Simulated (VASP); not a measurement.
CaF2 (fluorite) is relaxed at rising pressure, each step from the one before. Symmetry mostly holds the structure type, and other phases were not tried. The mesh follows the cell, and a change of mesh leaves a small step in the series.

Input:

Space group Fm-3m (No. 225); a = b = c = 5.3317 Å, α = β = γ = 90.00°

| atom | site | symmetry | x | y | z |
|---|---|---|---|---|---|
| Ca | 4a | m-3m | 0.0000 | 0.0000 | 0.0000 |
| F | 8c | -43m | 0.2500 | 0.2500 | 0.2500 |
(The calculation used a cell of 3 atoms; values per cell refer to that cell.)

Method: LDA (Ceperley-Alder, Perdew-Zunger), VASP's LDA PAW potentials (set 64) (plane waves; VASP 6.6.1). Settings: 620 eV cut-off, 7×7×7 Γ-centred mesh, Gaussian smearing of 0.050 eV, potentials Ca_sv F.

```csv
P (GPa),V (Å³/atom),H − H(0) (eV/atom),space group,k-mesh
0,12.63,0.000,Fm-3m,7×7×7
5,12.09,0.388,Fm-3m,7×7×7
10,11.66,0.760,Fm-3m,7×7×7
20,10.98,1.468,Fm-3m,8×8×8
30,10.46,2.138,Fm-3m,8×8×8
45,9.86,3.091,Fm-3m,8×8×8
```

Pressures at which the relaxation failed are left out.

The compound is CaF2 in the fluorite structure.
